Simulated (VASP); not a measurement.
Method: LDA (Ceperley-Alder, Perdew-Zunger), VASP's LDA PAW potentials (set 64) (plane waves; VASP 6.6.1).

A VASP calculation is set up with these files.

File KPOINTS:
```
Automatic mesh
0
Gamma
7 7 7
0 0 0
```

### INCAR
```
ALGO  =  Normal
PREC  =  Accurate
ISIF  =  3
ISMEAR  =  0   # Gaussian
IBRION  =  2   # conjugate gradients
LREAL  =  .FALSE.
LASPH  =  .TRUE.
EDIFFG  =  -0.01   # ionic stop
LCHARG  =  .FALSE.
SIGMA  =  0.05   # width (eV)
NELM  =  100
ENCUT  =  520   # plane-wave cut-off (eV)
NSW  =  60   # most ionic steps
SYSTEM  =  Mg2Si
LWAVE  =  .FALSE.
EDIFF  =  1E-6
```

### POSCAR
```
Mg2Si
1
    0.0000000000     3.1249757837     3.1249757837
    3.1249757837     0.0000000000     3.1249757837
    3.1249757837     3.1249757837     0.0000000000
Mg Si
2 1
Direct
  0.2500000000   0.2500000000   0.2500000000
  0.7500000000   0.7500000000   0.7500000000
  0.0000000000   0.0000000000   0.0000000000
```

POTCAR, in this order: Mg Si (LDA.64 set). Program: vasp_std.

Output of the run:

### OSZICAR
```
       N       E                     dE             d eps       ncg     rms          rms(c)
DAV:   1     0.411120073025E+01    0.41112E+01   -0.26584E+03   320   0.718E+02
DAV:   2    -0.103775521180E+02   -0.14489E+02   -0.14121E+02   432   0.643E+01
DAV:   3    -0.107430971317E+02   -0.36555E+00   -0.36555E+00   384   0.117E+01
DAV:   4    -0.107452569185E+02   -0.21598E-02   -0.21598E-02   560   0.104E+00
DAV:   5    -0.107452593324E+02   -0.24139E-05   -0.24136E-05   408   0.214E-02    0.368E+00
DAV:   6    -0.102102862966E+02    0.53497E+00   -0.13318E+00   360   0.481E+00    0.202E+00
DAV:   7    -0.101288337851E+02    0.81453E-01   -0.39745E-01   448   0.277E+00    0.964E-01
DAV:   8    -0.101241197043E+02    0.47141E-02   -0.10265E-02   376   0.743E-01    0.192E-01
DAV:   9    -0.101240609654E+02    0.58739E-04   -0.27802E-04   456   0.102E-01    0.110E-01
DAV:  10    -0.101240696710E+02   -0.87056E-05   -0.52382E-05   456   0.394E-02    0.599E-02
DAV:  11    -0.101240687184E+02    0.95263E-06   -0.45544E-06   360   0.117E-02
   1 F= -.10124069E+02 E0= -.10124067E+02  d E =-.101241E+02
```

### OUTCAR
```
------------------------ aborting loop because EDIFF is reached ----------------------------------------
  FORCE on cell =-STRESS in cart. coord.  units (eV):
  Direction    XX          YY          ZZ          XY          YZ          ZX
  --------------------------------------------------------------------------------------
  Total       -0.0021780     -0.0021780     -0.0021780     -0.0000000      0.0000000     -0.0000000
  in kB       -0.0571728     -0.0571728     -0.0571728     -0.0000000      0.0000000     -0.0000000
  external PRESSURE =      -0.0571728 kB  Pullay stress =       0.0000000 kB
  volume of cell :       61.03
      direct lattice vectors                 reciprocal lattice vectors
     0.000000000  3.124975784  3.124975784    -0.160001240  0.160001240  0.160001240
     3.124975784  0.000000000  3.124975784     0.160001240 -0.160001240  0.160001240
     3.124975784  3.124975784  0.000000000     0.160001240  0.160001240 -0.160001240
  FREE ENERGIE OF THE ION-ELECTRON SYSTEM (eV)
  ---------------------------------------------------
  free  energy   TOTEN  =       -10.1240687184 eV

  energy  without entropy=      -10.1240661166  energy(sigma->0) =      -10.12406742

 reached required accuracy - stopping structural energy minimisation
```
(Selected blocks of OUTCAR.)

The compound is Mg2Si in the antifluorite structure. It was relaxed first. The start is the result of an earlier pass.
